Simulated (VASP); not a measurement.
LuSnAs: single point with r2SCAN

LuSnAs:

```
CELL_PARAMETERS angstrom
0.00298 3.32615 3.31730
3.33701 0.01221 3.30807
3.38228 3.36219 -0.03305
ATOMIC_POSITIONS crystal
Sn 0.02050 0.02070 0.89444
Lu 0.50455 0.52963 0.50162
As 0.18998 0.25334 0.29206
```

The cell was built by a generator and needn't be a form met in nature.

- Program: VASP 6.6.1
- Task: single point
- Functional: r2SCAN
- Potentials or basis: VASP PAW PBE potentials, release 64 (Sn_d, Lu, As)
- Cutoff: 520 eV
- k mesh: 5 × 5 × 5, shifted
- Occupations: fermi-dirac, width 0.1181 eV
- Spin: no spin polarisation

* Pressure: 11.4 GPa
* Largest force: 3.727 eV/Å
* Band gap on the k mesh: none (metal or under the smearing width)
* Valence electrons inside the program's atomic spheres: Sn 12.50; Lu 23.15; As 2.96

Forces in eV/Å, atoms in the order of the input:
```
Sn   2.390  2.441 -1.489
Lu  -0.343 -0.927 -1.076
As  -2.046 -1.514  2.565
```

Stress tensor (GPa, compression positive):
```
13.96 -1.66 -6.44
-1.66 11.88 -3.66
-6.44 -3.66  8.22
```

Levels at points of the mesh, in eV from the Fermi level:
```csv
k point,band 20,band 21,band 22,band 23,band 24,band 25
"(0.50, 0.00, 0.50)",-3.83,-2.60,-1.14,1.92,2.11,2.63
```

Wall time 5 min on 1 thread of Intel(R) Xeon(R) Platinum 8488C (Sapphire Rapids) (shared host), peak memory 0.33 GiB.

Caveat: the PAW data sets were made with another functional, which shifts forces and pressure a little; tetrahedron occupations give inexact forces and stress in metals. Spin-orbit coupling is left out, which matters for the levels of Lu.
